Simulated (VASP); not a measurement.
A convergence study with VASP on CsPbCl₃ (cubic perovskite): one setting is varied, all else stays as given below, so the limit is that of these other settings. ε∞ is the independent-particle value.

```yaml
crystal:
  lattice:
    - [5.61000, 0.00000, 0.00000]
    - [0.00000, 5.61000, 0.00000]
    - [0.00000, 0.00000, 5.61000]
  atoms:
    - { symbol: Cs, position: [0.00000, 0.00000, 0.00000] }
    - { symbol: Pb, position: [0.50000, 0.50000, 0.50000] }
    - { symbol: Cl, position: [0.50000, 0.00000, 0.50000] }
    - { symbol: Cl, position: [0.00000, 0.50000, 0.50000] }
    - { symbol: Cl, position: [0.50000, 0.50000, 0.00000] }
```

Calculation: PBE GGA, VASP's PBE PAW potentials (set 64) (plane waves; VASP). The tightest run used: 550 eV cut-off, 4×4×4 Γ-centred mesh, Gaussian smearing of 0.050 eV, potentials Cs_sv Pb_d Cl.

| setting | mean ε∞ | bands |
|---|---|---|
| NBANDS = 23 | 2.61 | 23 |
| NBANDS = 24 | 3.37 | 24 |
| NBANDS = 26 | 3.78 | 26 |
| NBANDS = 30 | 4.19 | 30 |

**Question.** These are the cheaper rows. Estimate the results at NBANDS = 150, and how far the last row shown lies from them.

**Answer.** 
```csv
quantity,tightest run,last row shown is off by
mean ε∞,4.91,-0.71
```

The compound is CsPbCl3 in the cubic perovskite structure, the ideal cubic form; the compound distorts at low or room temperature. The cell was not relaxed at this level.
